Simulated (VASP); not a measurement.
Method: PBEsol GGA, VASP's PBE PAW potentials (set 64) (plane waves; VASP). For the alloy's cell: Settings: 400 eV cut-off, 5×5×5 Γ-centred mesh, tetrahedra with Blöchl corrections, potentials In_d P Ga_d.

```
end member         E (eV/atom)  V (Å³/atom)  gap (eV)
-----------------  -----------  -----------  --------
GaP (zinc blende)      -4.9607        20.04      1.45
InP (zinc blende)      -4.5780        25.38      0.57
```

An ordered cell with a fraction 0.50 of the second end member relaxes to

```
CELL_PARAMETERS angstrom
      5.64732     0.00000     0.00000
      0.00000     5.64732     0.00000
      0.00000     0.00000     5.67204
ATOMIC_POSITIONS crystal
  In 0.00000 0.00000 0.00000
  In 0.50000 0.50000 0.00000
  P  0.25000 0.25000 0.27132
  P  0.75000 0.75000 0.27132
  P  0.75000 0.25000 0.72868
  P  0.25000 0.75000 0.72868
  Ga 0.50000 0.00000 0.50000
  Ga 0.00000 0.50000 0.50000
```

Unless said otherwise, spin-orbit coupling is left out, though it shifts the bands of the heavy elements here.

Question: Estimate the mixing energy, the deviation from a linear volume and the gap.

Answer: Its energy is -4.7451 eV/atom, so the mixing energy is 24 meV/atom. The volume of 22.61 Å³/atom lies -0.4 % from the linear mean. The cell is gapped, 0.91 eV.
